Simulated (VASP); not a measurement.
# SiCH₃Br: constrained RPA: how the levels kept from screening move one pair's Coulomb integrals

SiCH₃Br, molecule in box, 6 atoms in the cell. PBE, constrained RPA for the effective Coulomb interaction; PAW potentials C_GW, Si_GW, Br_GW, H_GW (PBE set).

Room added around the molecule (Å): 8; Target states: HOMO and LUMO; Empty bands asked for: 380; Cutoff of the response function (eV): 80.

## Input

INCAR.step1:
```
ENCUT = 420
PREC = Accurate
ISMEAR = -1
SIGMA = 0.02
LASPH = T
EDIFF = 1E-7
GGA = PE
ALGO = Normal
NELM = 150
LWAVE = T
LCHARG = F
```

INCAR.step2, as INCAR.step1 but for:
```
- NELM = 150
+ NELM = 40
+ NELMIN = 12
+ NBANDS = 389
+ LOPTICS = T
```

INCAR.step3:
```
ENCUT = 420
PREC = Accurate
ISMEAR = -1
SIGMA = 0.02
LASPH = T
GGA = PE
ALGO = CRPA
NBANDS = 392
ENCUTGW = 80
PRECFOCK = Fast
LOCALIZED_BASIS = BLOCH
LWAVE = F
LCHARG = F
NTARGET_STATES = 9 10
```

INCAR.step4, as INCAR.step3 but for:
```
+ NCRPA_BANDS = 9 10
```

INCAR.step5 to INCAR.step6 change the same tag again: NCRPA_BANDS = 8 9 10 11, 7 8 9 10 11 12.

KPOINTS:
```
k-points
0
Gamma
  1 1 1
```

POSCAR:
```
SiH3CBr
1.0
   11.4000000000      0.0000000000      0.0000000000
    0.0000000000     10.6700000000      0.0000000000
    0.0000000000      0.0000000000     10.3800000000
C Si Br H
1 1 1 3
Direct
    0.4358114100      0.5524367400      0.4760693600
    0.4749517600      0.4456326100      0.6145857400
    0.6491359700      0.3749203300      0.5390173400
    0.5029693000      0.6250796700      0.4646050100
    0.3508640300      0.5974133100      0.4918111700
    0.4330394700      0.4999531400      0.3854142600
```

Commands (each step's output is kept before the next begins):
```
cat potpaw_PBE.64/C_GW/POTCAR potpaw_PBE.64/Si_GW/POTCAR potpaw_PBE.64/Br_GW/POTCAR potpaw_PBE.64/H_GW/POTCAR > POTCAR
cp INCAR.step1 INCAR
mpirun -np 4 vasp_std > vasp.out
cp INCAR.step2 INCAR
mpirun -np 4 vasp_std > vasp.out
cp INCAR.step3 INCAR
mpirun -np 4 vasp_std > vasp.out
rm WFULL*.tmp
cp INCAR.step4 INCAR
mpirun -np 4 vasp_std > vasp.out
rm WFULL*.tmp
cp INCAR.step5 INCAR
mpirun -np 4 vasp_std > vasp.out
rm WFULL*.tmp
cp INCAR.step6 INCAR
mpirun -np 4 vasp_std > vasp.out
```

## Result

- Smallest screened Coulomb mean in the table (eV): 6.50
- Largest (eV): 6.72

The same integrals with different levels kept from screening:

| Transitions left out of the screening | Number of target states | Screened Coulomb mean (eV) | Screened exchange between states (eV) | Bare exchange between states (eV) |
|---|---|---|---|---|
| nothing | 2 | 6.50 | 0.25 | 0.77 |
| HOMO and LUMO (bands 9 to 10) | 2 | 6.51 | 0.43 | 0.77 |
| HOMO-1 to LUMO+1 (bands 8 to 11) | 2 | 6.54 | 0.46 | 0.77 |
| HOMO-2 to LUMO+2 (bands 7 to 12) | 2 | 6.72 | 0.46 | 0.77 |

Target levels:

| Band | Energy (eV) | Occupation |
|---|---|---|
| 9 | -5.23 | 1.00 |
| 10 | -3.03 | 0.00 |

VASP 6.6.1 took 213 s on 4 cores (Intel Xeon Platinum 8259CL @ 2.50GHz (Skylake/Cascade Lake)), a shared host.
